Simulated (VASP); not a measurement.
# W9Se17 (a cell with a defect) in VASP: single point with PBE

Aim: the single point of W9Se17 (a cell with a defect) with PBE.

Everything below comes from runs of VASP 6.6.1. Logs are shortened: lines on timing, memory, paths and dates and some standing lists are left out, and cuts for length are marked.

### 1 The cell of the first run

The cell holds a defect, 26 atoms: a = 9.960 Å, b = 9.960 Å, c = 30.300 Å, α = 90.00°, β = 90.00°, γ = 120.00°.

### 2 Single point, PBE

Contents of INCAR:

```
SYSTEM = W9Se17
ALGO = Normal
DIPOL = 0.5 0.5 0.499
EDIFF = 1E-6
ENCUT = 520
GGA = PE
IDIPOL = 3
ISIF = 2
ISMEAR = 0
LASPH = .TRUE.
LCHARG = .FALSE.
LDIPOL = .TRUE.
LREAL = Auto
LUSENCCL = .FALSE.
LWAVE = .FALSE.
NBANDS = 133
NELM = 80
PREC = Accurate
SIGMA = 0.01
```

Contents of KPOINTS:

```
k-points
0
G
  2 2 1
  0 0 0
```

Contents of POSCAR:

```
W9Se17
1.0
    9.9600000000      0.0000000000      0.0000000000
   -4.9800000000      8.6256130217      0.0000000000
    0.0000000000      0.0000000000     30.3000000000
W Se
9 17
Direct
    0.1179130402      0.2154202931      0.5001346539
    0.1106580546      0.5553290273      0.5025573574
    0.1179130402      0.9024927471      0.5001346539
    0.4308405862      0.2154202931      0.5001346539
    0.4428946950      0.5524560566      0.5014839856
    0.4428946950      0.8904386384      0.5014839856
    0.7780043060      0.2226752787      0.5025573574
    0.7780043060      0.5553290273      0.5025573574
    0.7808772767      0.8904386384      0.5014839856
    0.2222016371      0.4358874235      0.5566497352
    0.2222016371      0.7863142136      0.5566497352
    0.5470191197      0.1111316962      0.5566497352
    0.5470191197      0.4358874235      0.5566497352
    0.5555555556      0.7777777778      0.5564651489
    0.8974459098      0.1111316962      0.5566497352
    0.8888888889      0.4444444444      0.5582045711
    0.8974459098      0.7863142136      0.5566497352
    0.2222222222      0.1111111111      0.4417954289
    0.2192277183      0.4416092511      0.4465454645
    0.2192277183      0.7776184671      0.4465454645
    0.5557148662      0.1141056151      0.4465454645
    0.5557148662      0.4416092511      0.4465454645
    0.5555555556      0.7777777778      0.4466208894
    0.8917240822      0.1141056151      0.4465454645
    0.8888888889      0.4444444444      0.4475619706
    0.8917240822      0.7776184671      0.4465454645
```

Potentials or basis: VASP PAW PBE potentials, release 64 (W_sv, Se).

Command:

```console
> cat potpaw_PBE.64/W_sv/POTCAR potpaw_PBE.64/Se/POTCAR > POTCAR
> mpirun -np 1 vasp_std > vasp.out
```

OUTCAR:

```text
SYSTEM = W9Se17
   EDIFF = 1E-6
   ENCUT = 520
   GGA = PE
   ISIF = 2
   ISMEAR = 0
   LASPH = .TRUE.
   LREAL = Auto
   NELM = 80
   PREC = Accurate

 ion  position               nearest neighbor table
   1  0.118  0.215  0.500-  18 2.52  19 2.54  24 2.54  15 2.56  10 2.56   4 3.12   3 3.12   9 3.30
                             5 3.30   7 3.42   2 3.42
   2  0.111  0.555  0.503-  25 2.54  16 2.55  20 2.56  19 2.56  10 2.58  11 2.58   8 3.31   7 3.31
                             5 3.32   6 3.32   1 3.42   3 3.42
   3  0.118  0.902  0.500-  18 2.52  26 2.54  20 2.54  11 2.56  17 2.56   4 3.12   1 3.12   6 3.30
                             9 3.30   2 3.42   8 3.42
   4  0.431  0.215  0.500-  18 2.52  21 2.54  22 2.54  12 2.56  13 2.56   1 3.12   3 3.12   6 3.30
                             5 3.30   7 3.42   8 3.42
   5  0.443  0.552  0.501-  13 2.53  10 2.53  19 2.55  22 2.55  23 2.56  14 2.56   4 3.30   1 3.30
                             8 3.32   2 3.32   9 3.37   6 3.37
   6  0.443  0.890  0.501-  12 2.53  11 2.53  21 2.55  20 2.55  23 2.56  14 2.56   4 3.30   3 3.30
                             7 3.32   2 3.32   9 3.37   5 3.37
   7  0.778  0.223  0.503-  25 2.54  16 2.55  24 2.56  21 2.56  12 2.58  15 2.58   8 3.31   2 3.31
                             6 3.32   9 3.32   4 3.42   1 3.42
   8  0.778  0.555  0.503-  25 2.54  16 2.55  22 2.56  26 2.56  13 2.58  17 2.58   2 3.31   7 3.31
                             5 3.32   9 3.32   4 3.42   3 3.42
   9  0.781  0.890  0.501-  15 2.53  17 2.53  24 2.55  26 2.55  23 2.56  14 2.56   1 3.30   3 3.30
                             7 3.32   8 3.32   6 3.37   5 3.37
  10  0.222  0.436  0.557-   5 2.53   1 2.56   2 2.58
  11  0.222  0.786  0.557-   6 2.53   3 2.56   2 2.58
  12  0.547  0.111  0.557-   6 2.53   4 2.56   7 2.58
  13  0.547  0.436  0.557-   5 2.53   4 2.56   8 2.58
  14  0.556  0.778  0.556-   9 2.56   6 2.56   5 2.56
  15  0.897  0.111  0.557-   9 2.53   1 2.56   7 2.58
[... 9 lines left out ...]
  25  0.889  0.444  0.448-   2 2.54   7 2.54   8 2.54
  26  0.892  0.778  0.447-   3 2.54   9 2.55   8 2.56

  LATTYP: Found a hexagonal cell.
 ALAT       =     9.9600000000
 C/A-ratio  =     3.0421686747

  Lattice vectors:

 A1 = (   9.9600000000,   0.0000000000,   0.0000000000)
 A2 = (  -4.9800000000,   8.6256130217,   0.0000000000)
 A3 = (   0.0000000000,   0.0000000000,  30.3000000000)

Analysis of symmetry for initial positions (statically):
=====================================================================
 Subroutine PRICEL returns:
 Original cell was already a primitive cell.

 Routine SETGRP: Setting up the symmetry group for a
 hexagonal supercell.

 Subroutine GETGRP returns: Found  6 space group operations
 (whereof  2 operations were pure point group operations)
 out of a pool of 24 trial point group operations.

The static configuration has the point symmetry C_1h.
 The point group associated with its full space group is C_3v.

Analysis of symmetry for dynamics (positions and initial velocities):
=====================================================================
 Subroutine PRICEL returns:
 Original cell was already a primitive cell.

 Routine SETGRP: Setting up the symmetry group for a
 hexagonal supercell.

 Subroutine GETGRP returns: Found  6 space group operations
 (whereof  2 operations were pure point group operations)
 out of a pool of 24 trial point group operations.

The dynamic configuration has the point symmetry C_1h.
 The point group associated with its full space group is C_3v.

 Subroutine INISYM returns: Found  6 space group operations
 (whereof  2 operations are pure point group operations),
 and found     1 'primitive' translations

----------------------------------------------------------------------------------------

                                     Primitive cell

  volume of cell :    2603.1065

  direct lattice vectors                    reciprocal lattice vectors
     9.960000000  0.000000000  0.000000000     0.100401606  0.057966894 -0.000000000
    -4.980000000  8.625613022  0.000000000     0.000000000  0.115933789  0.000000000
     0.000000000  0.000000000 30.300000000     0.000000000 -0.000000000  0.033003300

  length of vectors
     9.960000000  9.960000000 30.300000000     0.115933789  0.115933789  0.033003300

  position of ions in fractional coordinates (direct lattice)
     0.117913040  0.215420293  0.500134654
     0.110658055  0.555329027  0.502557357
     0.117913040  0.902492747  0.500134654
     0.430840586  0.215420293  0.500134654
     0.442894695  0.552456057  0.501483986
     0.442894695  0.890438638  0.501483986
[... 18 lines left out ...]
     0.888888889  0.444444444  0.447561971
     0.891724082  0.777618467  0.446545464

  ion indices of the primitive-cell ions
   primitive index   ion index
                 1           1
                 2           2
                 3           3
                 4           4
                 5           5
                 6           6
[... 18 lines left out ...]
                25          25
                26          26

----------------------------------------------------------------------------------------

 KPOINTS: k-points

Automatic generation of k-mesh.
 Grid dimensions read from file:
 generate k-points for:    2    2    1

 Generating k-lattice:

  Cartesian coordinates                     Fractional coordinates (reciprocal lattice)
     0.050200803  0.028983447 -0.000000000     0.500000000  0.000000000  0.000000000
     0.000000000  0.057966894  0.000000000     0.000000000  0.500000000  0.000000000
     0.000000000 -0.000000000  0.033003300     0.000000000  0.000000000  1.000000000

  Length of vectors
     0.057966894  0.057966894  0.033003300

  Shift w.r.t. Gamma in fractional coordinates (k-lattice)
     0.000000000  0.000000000  0.000000000

 Subroutine IBZKPT returns following result:
 ===========================================

 Found      2 irreducible k-points:

 Following reciprocal coordinates:
            Coordinates               Weight
  0.000000  0.000000  0.000000      1.000000
  0.500000  0.000000  0.000000      3.000000
   k-points           NKPTS =      2   k-points in BZ     NKDIM =      2   number of bands    NBANDS=    133
   number of dos      NEDOS =    301   number of ions     NIONS =     26
   total plane-waves  NPLWV = ******
   dimension x,y,z NGX =    80 NGY =   80 NGZ =  240
   dimension x,y,z NGXF=   160 NGYF=  160 NGZF=  480
   ions per type =               9  17
   NGX,Y,Z   is equivalent  to a cutoff of  13.35, 13.35, 13.17 a.u.
   NGXF,Y,Z  is equivalent  to a cutoff of  26.71, 26.71, 26.34 a.u.
 SYSTEM =  W9Se17
   PREC   = accura    normal or accurate (medium, high low for compatibility)
   ISTART =      0    job   : 0-new  1-cont  2-samecut
   ICHARG =      2    charge: 1-file 2-atom 10-const
   ISPIN  =      1    spin polarized calculation?
   LNONCOLLINEAR =      F non collinear calculations
   LSORBIT =      F    spin-orbit coupling
   LASPH  =      T    aspherical Exc in radial PAW
   ENCUT  =  520.0 eV  38.22 Ry    6.18 a.u.  18.52 18.52 56.34*2*pi/ulx,y,z
   NELM   =     80;   NELMIN=  2; NELMDL= -5     # of ELM steps
   EDIFF  = 0.1E-05   stopping-criterion for ELM
   LREAL  =      T    real-space projection
   EDIFFG = 0.1E-04   stopping-criterion for IOM
   NSW    =      0    number of steps for IOM
   IBRION =     -1    ionic relax: 0-MD 1-quasi-New 2-CG
   NFREE  =      0    steps in history (QN), initial steepest desc. (CG)
   ISIF   =      2    stress and relaxation
   ISYM   =      2    0-nonsym 1-usesym 2-fastsym
   POTIM  = 0.5000    time-step for ionic-motion
   TEBEG  =    0.0;   TEEND  =   0.0 temperature during run
   PSTRESS=    0.0 pullay stress
   NELECT =     228.0000    total number of electrons
   NUPDOWN=      -1.0000    fix difference up-down
   EMIN   =  10.00;   EMAX   =-10.00  energy-range for DOS
   EFERMI =   0.00;   METHOD = LEGACY
   ISMEAR =     0;   SIGMA  =   0.01  broadening in eV -4-tet -1-fermi 0-gaus
   EFERMI_NEDOS =   21; number of points for ismear=-14 and -15
   IALGO  =     38    algorithm
   IMIX   =      4    mixing-type and parameters
     AMIX     =   0.40;   BMIX     =  1.00
     AMIX_MAG =   1.60;   BMIX_MAG =  1.00
  volume/ion in A,a.u.               =     100.12       675.64
  Fermi-wavevector in a.u.,A,eV,Ry     =   0.727036  1.373898  7.191782  0.528581
  Thomas-Fermi vector in A             =   1.818159
   LORBIT       =      0    0 simple, 1 ext, 2 COOP (PROOUT), +10 PAW based schemes
   GGA     = PE    functional components
   LHFCALC =     F    Hartree Fock is set to
   AEXX    =    0.0000 exact exchange contribution
   IVDW    =     0    specifies the selected vdW correction
   LEPSILON=     F    determine dielectric tensor
   LRPA    =     F    only Hartree local field effects (RPA)
 non-spin polarized calculation
 Gauss-broadening in eV      SIGMA  =   0.01
  energy-cutoff  :      520.00
  volume of cell :     2603.11
 maximum number of plane-waves:     70127
 NGX is ok and might be reduce to    80
   NGX = 37   NGY = 37   NGZ =113

 dipolmoment           0.000000      0.000000     -0.016701 electrons x Angstroem

 number of electron     228.0000000 magnetization

 dipolmoment           0.000000      0.000000      0.027995 electrons x Angstroem

 Free energy of the ion-electron system (eV)
  ---------------------------------------------------
  ext. energy  EPLUGINS =         0.00000000
  ---------------------------------------------------
  free energy    TOTEN  =      -188.39387580 eV

  energy without entropy =     -188.39387580  energy(sigma->0) =     -188.39387580

 E-fermi :  -2.7193     XC(G=0):  -2.5875

 val. band max:       -2.9272033653   @ k =   0.0000   0.0000   0.0000
 cond. band min:      -1.7303021282   @ k =   0.0000   0.0000   0.0000
 fundamental gap:      1.1969012371
 Fermi energy:        -2.7192934063

 k-point     1 :       0.0000    0.0000    0.0000
  band No.  band energies     occupation
      1     -76.9996      2.00000
      2     -76.9968      2.00000
      3     -76.9968      2.00000
      4     -76.9589      2.00000
      5     -76.9512      2.00000
      6     -76.9512      2.00000
[... 118 lines left out ...]
    125      -0.6417      0.00000
    126      -0.5200      0.00000

 k-point     2 :       0.5000    0.0000    0.0000
  band No.  band energies     occupation
      1     -76.9995      2.00000
      2     -76.9969      2.00000
      3     -76.9968      2.00000
      4     -76.9589      2.00000
      5     -76.9513      2.00000
      6     -76.9512      2.00000
[... 118 lines left out ...]
    125      -0.4632      0.00000
    126      -0.3810      0.00000
 [bands above 126 left out]

------------------------ aborting loop because EDIFF is reached ----------------------------------------

 vacuum level on the upper side and lower side of the slab       (xc-potential included)         0.025        -0.033

  FORCE on cell =-STRESS in cart. coord.  units (eV):
  Direction    XX          YY          ZZ          XY          YZ          ZX
  --------------------------------------------------------------------------------------
  -------------------------------------------------------------------------------------
  Total       -8.2118541     -8.2118541      1.0917300      0.0000000     -0.0000000     -0.0000000
  in kB       -5.0542867     -5.0542867      0.6719452      0.0000000     -0.0000000     -0.0000000
  external PRESSURE =      -3.1455427 kB  Pullay stress =       0.0000000 kB

 VOLUME and BASIS-vectors are now :
 -----------------------------------------------------------------------------
  energy-cutoff  :      520.00
  volume of cell :     2603.11
      direct lattice vectors                 reciprocal lattice vectors
     9.960000000  0.000000000  0.000000000     0.100401606  0.057966894 -0.000000000
    -4.980000000  8.625613022  0.000000000     0.000000000  0.115933789  0.000000000
     0.000000000  0.000000000 30.300000000     0.000000000 -0.000000000  0.033003300

 POSITION                                       TOTAL-FORCE (eV/Angst)
 -----------------------------------------------------------------------------------
      0.10162      1.85813     15.15408         0.008781     -0.005070      0.004791
     -1.66338      4.79005     15.22749         0.005380      0.003106      0.006739
     -3.32000      7.78455     15.15408        -0.000000      0.010140      0.004791
      3.21838      1.85813     15.15408        -0.008781     -0.005070      0.004791
      1.66000      4.76527     15.19496        -0.000000     -0.000347      0.001063
     -0.02315      7.68058     15.19496        -0.000300      0.000173      0.001063
[... 18 lines left out ...]
      6.64000      3.83361     13.56113        -0.000000     -0.000000     -0.050567
      5.00903      6.70744     13.53033         0.004508      0.001861     -0.041878
 -----------------------------------------------------------------------------------
    total drift:                               -0.000028     -0.000012     -0.054584

  FREE ENERGIE OF THE ION-ELECTRON SYSTEM (eV)
  ---------------------------------------------------
  free  energy   TOTEN  =      -188.3938758007 eV

  energy  without entropy=     -188.3938758007  energy(sigma->0) =     -188.39387580

 vacuum level on the upper side and lower side of the slab         2.277         2.218
```

Wall time 2.5 min (1 × NVIDIA H100 80GB with 1 thread of Intel Xeon Platinum 8481C at 2.70GHz (Sapphire Rapids), shared host); peak memory 2.7 GiB.

What came out:

- Free energy: -188.3939 eV
- Largest force: 0.059 eV/Å
- Band gap on the k mesh: 1.20 eV

Forces on the atoms (eV/Å):
```
W    0.009 -0.005  0.005
W    0.005  0.003  0.007
W    0.000  0.010  0.005
W   -0.009 -0.005  0.005
W    0.000  0.000  0.001
W    0.000  0.000  0.001
W    0.000 -0.006  0.007
W   -0.005  0.003  0.007
W    0.000  0.000  0.001
Se  -0.002 -0.002  0.043
Se  -0.002 -0.001  0.043
Se   0.000  0.002  0.043
Se   0.002 -0.002  0.043
Se   0.000  0.000  0.051
Se   0.000  0.002  0.043
Se   0.000  0.000  0.048
Se   0.002 -0.001  0.043
Se   0.000  0.000 -0.037
Se  -0.001 -0.005 -0.042
Se  -0.005  0.002 -0.042
Se  -0.004  0.003 -0.042
Se   0.001 -0.005 -0.042
Se   0.000  0.000 -0.059
Se   0.004  0.003 -0.042
Se   0.000  0.000 -0.051
Se   0.005  0.002 -0.042
```

Caveat: spin-orbit coupling is left out, which moves the levels of the heavy elements.
